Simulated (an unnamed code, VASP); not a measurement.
# Cross-check of SnS (puckered SnS, 1 layer) between VASP and the unnamed code, part 2 of 2

Wanted: the spread between two codes on one cell, functional and k mesh. Of the first pair: The structure shown is the start of the unnamed-code relaxation below; VASP solves that cell, so the two are compared at the walk's first step.

VASP 6.6.1 and the unnamed code.

So far: The structure; the unnamed code: relaxation, PBE; VASP: single point, PBE, start cell, pair 1.

### 3. VASP: single point, PBE, start cell, pair 1 (continued)

Level of this step: PBE; plane waves and PAW (Sn_d, S) (VASP).

Numbers of over 12 decimals in the logs are rounded to 6 here.

From OUTCAR (step 3):

```text
ion  position               nearest neighbor table
   1  0.060  0.000  0.433-   4 2.59   3 2.62   3 2.62
   2  0.560  0.500  0.567-   3 2.59   4 2.62   4 2.62
   3  0.440  0.500  0.438-   2 2.59   1 2.62   1 2.62
   4  0.940  0.000  0.562-   1 2.59   2 2.62   2 2.62

  LATTYP: Found a simple orthorhombic cell.
 ALAT       =     4.0800000000
 B/A-ratio  =     1.0539215686
 C/A-ratio  =     4.8131372549

 Subroutine GETGRP returns: Found  4 space group operations
 (whereof  2 operations were pure point group operations)

The static configuration has the point symmetry C_1h.
 The point group associated with its full space group is C_2v.

 Found     25 irreducible k-points:

   k-points           NKPTS =     25   k-points in BZ     NKDIM =     25   number of bands    NBANDS=     26

   dimension x,y,z NGX =    28 NGY =   28 NGZ =  128
   dimension x,y,z NGXF=    56 NGYF=   56 NGZF=  256

   ENCUT  =  400.0 eV  29.40 Ry    5.42 a.u.   7.01  6.65 32.02*2*pi/ulx,y,z

   NELECT =      40.0000    total number of electrons

 k-points in reciprocal lattice and weights: Automatic mesh
   0.00000000  0.00000000  0.00000000       0.016
   0.12500000  0.00000000  0.00000000       0.031
   0.25000000  0.00000000  0.00000000       0.031
   0.37500000  0.00000000  0.00000000       0.031
   0.50000000  0.00000000  0.00000000       0.016
   0.00000000  0.12500000  0.00000000       0.031
   0.12500000  0.12500000  0.00000000       0.062
   0.25000000  0.12500000  0.00000000       0.062
   0.37500000  0.12500000  0.00000000       0.062
[...]
0.37500000  0.50000000  0.00000000       0.031
   0.50000000  0.50000000  0.00000000       0.016

 dipolmoment           0.000000      0.000000     -0.000000 electrons x Angstroem

 average (electrostatic) potential at core
       1-108.2606       2-108.2606       3 -92.8972       4 -92.8972

 E-fermi :  -0.9634

 k-point     1 :       0.0000    0.0000    0.0000
  band No.  band energies     occupation
    ...
     16      -5.1576      2.00000
     17      -4.7531      2.00000
     18      -3.9888      2.00000
     19      -3.3873      2.00000
     20      -2.0904      2.00000
     21       0.2260      0.00000
     22       0.9157      0.00000
     23       1.9052      0.00000
     24       2.3905      0.00000
     25       3.1587      0.00000
    ...

 k-point     2 :       0.1250    0.0000    0.0000
  band No.  band energies     occupation
    ...
     16      -5.0707      2.00000
     17      -4.5455      2.00000
     18      -3.9590      2.00000
     19      -3.0230      2.00000
     20      -2.1778      2.00000
     21       0.3184      0.00000
     22       1.0393      0.00000
     23       1.4716      0.00000
     24       2.4967      0.00000
     25       2.7228      0.00000
    ...

 k-point     3 :       0.2500    0.0000    0.0000
  band No.  band energies     occupation
    ...
     16      -4.8270      2.00000
     17      -4.1285      2.00000
     18      -3.9083      2.00000
     19      -2.3857      2.00000
     20      -2.2988      2.00000
     21       0.5482      0.00000
     22       0.5984      0.00000
     23       1.1317      0.00000
     24       1.9686      0.00000
     25       2.7122      0.00000
    ...

  Total        2.7492876      2.3633246      1.2288264      0.0000000      0.0000000      0.0000000
  in kB       12.7853824     10.9904870      5.7145769      0.0000000      0.0000000      0.0000000
  external PRESSURE =       9.8301488 kB  Pullay stress =       0.0000000 kB

  energy-cutoff  :      400.00
  volume of cell :      344.52
      direct lattice vectors                 reciprocal lattice vectors
     4.300000000  0.000000000  0.000000000     0.232558140  0.000000000  0.000000000
     0.000000000  4.080000000  0.000000000     0.000000000  0.245098039  0.000000000
     0.000000000  0.000000000 19.637600000     0.000000000  0.000000000  0.050922720

 POSITION                                       TOTAL-FORCE (eV/Angst)
 -----------------------------------------------------------------------------------
      0.25800      0.00000      8.50000        -0.655077      0.000000     -0.500092
      2.40800      2.04000     11.13760        -0.655077      0.000000      0.500092
      1.89200      2.04000      8.60000         0.655077      0.000000      0.021308
      4.04200      0.00000     11.03760         0.655077      0.000000     -0.021308
 -----------------------------------------------------------------------------------
    total drift:                               -0.001444     -0.000000      0.000012

  FREE ENERGIE OF THE ION-ELECTRON SYSTEM (eV)
  ---------------------------------------------------
  free  energy   TOTEN  =       -17.3909798369 eV

  energy  without entropy=      -17.3909798073  energy(sigma->0) =      -17.39097982

 vacuum level on the upper side and lower side of the slab         3.010         3.010

 total charge
# of ion       s       p       d       tot
------------------------------------------
    1        1.357   0.774  10.005  12.136
    2        1.357   0.774  10.005  12.136
    3        1.354   2.356   0.000   3.710
    4        1.354   2.356   0.000   3.710
--------------------------------------------------
tot          5.422   6.259  20.011  31.692

[... 3 further parts left out ...]
```

### 4. Side by side

Known differences besides the potentials themselves: the cutoff is 420 eV in the unnamed code and 400 eV in VASP. Total energies have different zeros and are not compared.

Forces (eV/Å; atoms numbered as in POSCAR):

```tsv
atom	unnamed code x, y, z	VASP x, y, z
Sn1	-0.644, 0.000, -0.501	-0.655, 0.000, -0.500
Sn2	-0.644, 0.000, 0.501	-0.655, 0.000, 0.500
S3	0.644, 0.000, 0.024	0.655, 0.000, 0.021
S4	0.644, 0.000, -0.024	0.655, 0.000, -0.021
```

The forces differ by 6.3 meV/Å r.m.s., which is 1.5 % of the r.m.s. force of 0.430 eV/Å (both taken over all components). Where the cell holds vacuum, a pressure given here is an average over it and none of the material.

### 5. The unnamed code: relaxation, PBE

This run makes the geometry at which the two programs are then compared.

The structure compared here is the end of the unnamed-code relaxation.

This is the run of step 2 again, met here at its other cell.

### 6. VASP: single point, PBE, cell relaxed in part, pair 2

The same cell, functional, mesh and smearing now go to VASP, with its own data sets.

INCAR

```
SYSTEM = SnS
PREC = Accurate
ENCUT = 500
EDIFF = 1E-06
NELM = 120
ISMEAR = -1
SIGMA = 0.05
LREAL = .FALSE.
ALGO = Normal
GGA = PE
NBANDS = 26
LORBIT = 11
LWAVE = .FALSE.
LCHARG = .FALSE.
ISIF = 2
LDIPOL = .TRUE.
IDIPOL = 3
DIPOL = 0.5 0.5 0.5
LVHAR = .TRUE.
LASPH = .TRUE.
GGA_COMPAT = .FALSE.
EFERMI = MIDGAP
NELMDL = -8
```

POSCAR

```
SnS
1.0
    4.3306591349      0.0000000000      0.0000000000
    0.0000000000      4.0706264901      0.0000000000
    0.0000000000      0.0000000000     19.6376000000
Sn S
2 2
Direct
    0.0420203547      0.0000000000      0.4272186469
    0.5420206930      0.5000000000      0.5727813248
    0.4579793555      0.5000000000      0.4420671213
    0.9579795969      0.0000000000      0.5579329071
```

KPOINTS

```
Automatic mesh
0
Gamma
8 8 1
0 0 0
```

PAW data sets: Sn_d and S (PBE family, release 64).

The run is started by

```console
> mpirun -np 1 vasp_std
```

Output:

```text
[... set-up lines as in an earlier step ...]
 entering main loop
       N       E                     dE             d eps       ncg     rms          rms(c)
DAV:   1     0.313271974723E+03    0.31327E+03   -0.17636E+04  1460   0.130E+03
DAV:   2     0.225494991741E+02   -0.29072E+03   -0.28516E+03  1554   0.301E+02
DAV:   3    -0.167748597278E+02   -0.39324E+02   -0.39125E+02  1666   0.127E+02
DAV:   4    -0.183774464306E+02   -0.16026E+01   -0.15970E+01  1520   0.301E+01
[...]
DAV:  24    -0.175498893942E+02   -0.29042E-05   -0.11906E-07  1144   0.119E-03    0.660E-04
DAV:  25    -0.175498906581E+02   -0.12639E-05   -0.64865E-08  1104   0.764E-04    0.142E-04
DAV:  26    -0.175498909119E+02   -0.25384E-06   -0.11043E-08  1056   0.385E-04
   1 F= -.17549891E+02 E0= -.17549891E+02  d E =-.188206E-07
```

From OUTCAR (step 6):

```text
  Total       -0.0266722     -0.0260571     -0.0379697      0.0000000      0.0000000      0.0000000
  in kB       -0.1234428     -0.1205962     -0.1757291      0.0000000      0.0000000      0.0000000
  external PRESSURE =      -0.1399227 kB  Pullay stress =       0.0000000 kB

 POSITION                                       TOTAL-FORCE (eV/Angst)
 -----------------------------------------------------------------------------------
      0.18198      0.00000      8.38955        -0.008189      0.000000      0.001954
      2.34731      2.03531     11.24805        -0.008189      0.000000     -0.001954
      1.98335      2.03531      8.68114         0.008189      0.000000     -0.002046
      4.14868      0.00000     10.95646         0.008189      0.000000      0.002046
 -----------------------------------------------------------------------------------
    total drift:                                0.000327     -0.000000     -0.000033

  FREE ENERGIE OF THE ION-ELECTRON SYSTEM (eV)
  ---------------------------------------------------
  free  energy   TOTEN  =       -17.5498909119 eV

  energy  without entropy=      -17.5498908931  energy(sigma->0) =      -17.54989090

[... 1 part as in an earlier step ...]

[... 2 further parts left out ...]
[key lines of the parts left out:]
E-fermi :  -0.9379
```

### 7. Comparison

What differs besides the data sets and the points named for the pairs above, as far as they apply: the cutoff is 420 eV in the unnamed code and 500 eV in VASP; the unnamed code's pressure holds a Pulay correction, VASP's none. Total energies have different zeros and are not compared.

Compared:

```tsv
quantity	unnamed code	VASP	difference
pressure (GPa)	0.00	-0.01	+0.01
gap on the k mesh (eV)	1.567	1.566	+0.001
```

The largest component of a force difference here is 6 meV/Å. A gap on the mesh is an upper bound, since the band edges may lie between its points. Where the cell holds vacuum, a pressure given here is an average over it and none of the material.

### 8. Outcome

```
r.m.s. force difference (single point, PBE, start cell, pair 1)                   : 1.5 % of the r.m.s. force
difference in gap on the k mesh (single point, PBE, cell relaxed in part, pair 2) : 0.0013 eV
```

The r.m.s. force difference is 1.5 % of the r.m.s. force (single point, PBE, start cell, pair 1), within the 3 % picked in this series as the mark of a large difference. How closely two codes agree says nothing of how well the functional describes the real material.

[Lines on the potential files, build, host, timing and source positions are cut from VASP's logs without a mark.]

[Logs are printed without paths, hosts, clocks, repeated set-up lines and the standing remarks that a program may print on its own settings, such as how far it seeks lower states.]

[Hosts, paths, dates, database ids (printed as entryN), source tags and the programs' standing remarks are cut or masked in the printed files.]

[VASP runs that did not converge can be left out without a line of their own.]
